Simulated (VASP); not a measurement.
Consider the following.

```yaml
crystal:
  lattice:
    - [3.32723, 0.00000, 0.00000]
    - [-1.66361, 2.88147, 0.00000]
    - [0.00000, 0.00000, 19.76717]
  atoms:
    - { symbol: Mo, position: [0.66667, 0.33333, 0.50000] }
    - { symbol: Se, position: [0.33333, 0.66667, 0.58484] }
    - { symbol: Se, position: [0.33333, 0.66667, 0.41516] }
```

Computed with optB88-vdW, VASP's PBE PAW potentials (set 64) (plane waves; VASP). Run with PREC = Normal, 400 eV cut-off, 12×12×1 Γ-centred mesh, Gaussian smearing of 0.050 eV, potentials Mo_sv Se.

Predict the energy per atom (σ→0), band gap (on the k-mesh) with the smallest direct gap where there is one.

```json
{
 "band gap (on the k-mesh)": "1.43 eV",
 "smallest direct gap (on the k-mesh)": "1.43 eV",
 "energy per atom (σ→0)": "-4424 meV/atom"
}
```

The cell is a sheet with vacuum, built from MoSe2 (2H layered).
